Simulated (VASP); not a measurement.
The cell holds one PtS₂ (1T layered) monolayer, with vacuum along c. Ionisation potential and electron affinity count from the cell's own band edges, surface states included. HSE06 is taken at the same geometry.

Input:

```yaml
crystal:
  lattice:
    - [3.57203, 0.00000, 0.00000]
    - [-1.78602, 3.09347, 0.00000]
    - [0.00000, 0.00000, 23.28843]
  atoms:
    - { symbol: S, position: [0.66667, 0.33333, 0.44729] }
    - { symbol: S, position: [0.33333, 0.66667, 0.55271] }
    - { symbol: Pt, position: [0.00000, 0.00000, 0.50000] }
```

The numbers are results of PBE GGA, VASP's PBE PAW potentials (set 64) (plane waves; VASP), not measurements. Settings: 400 eV cut-off, 12×12×1 Γ-centred mesh, Gaussian smearing of 0.050 eV, potentials S Pt.

Task: Predict its ionisation potential, electron affinity, ionisation potential (HSE06), electron affinity (HSE06), HSE06 gap on the mesh.

Result: 
```json
{
  "ionisation_potential": "6.34 eV",
  "electron_affinity": "4.56 eV",
  "ionisation potential (HSE06)": "7.04 eV",
  "electron affinity (HSE06)": "4.39 eV",
  "HSE06 gap on the mesh": "2.65 eV"
}
```

The cell is a sheet with vacuum, built from PtS2 (1T layered).
